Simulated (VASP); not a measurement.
Consider the following.

```
Pt3Ti
1.0
    3.94530     0.00000     0.00000
    0.00000     3.94530     0.00000
    0.00000     0.00000     3.94530
Ti Pt
1 3
Direct
  0.00000   0.00000   0.00000
  0.00000   0.50000   0.50000
  0.50000   0.00000   0.50000
  0.50000   0.50000   0.00000
```

Calculation: PBE GGA, VASP's PBE PAW potentials (set 64) (plane waves; VASP). Run with 400 eV cut-off, 9×9×9 Γ-centred mesh, tetrahedra with Blöchl corrections, potentials Ti_sv Pt.

Unless said otherwise, spin-orbit coupling is left out, though it shifts the bands of the heavy elements here.

Task: Tabulate the total density of states (states/eV per cell) of the occupied states, up to the Fermi level, against energy (eV; zero at the valence-band maximum or, without a gap, the Fermi level).

Result: 
(E (eV), DOS (states/eV)): (-9.94, 0.00); (-9.56, 0.15); (-9.28, 0.23); (-8.91, 0.31); (-8.53, 0.42); (-8.25, 0.52); (-7.88, 0.72); (-7.51, 1.01); (-7.23, 1.39); (-6.85, 1.40); (-6.48, 4.43); (-6.20, 7.14); (-5.82, 6.28); (-5.45, 4.77); (-5.17, 4.69); (-4.80, 5.06); (-4.42, 6.76); (-4.14, 5.67); (-3.77, 4.61); (-3.40, 8.88); (-3.12, 6.36); (-2.74, 6.29); (-2.37, 7.19); (-2.09, 4.12); (-1.71, 5.57); (-1.34, 2.44); (-1.06, 1.99); (-0.69, 2.82); (-0.31, 0.97); (-0.03, 0.93)
Within 2 eV below the Fermi level the largest weight inside VASP's projection spheres is Pt d.

The compound is Pt3Ti in the L1_2 structure. It was relaxed first.
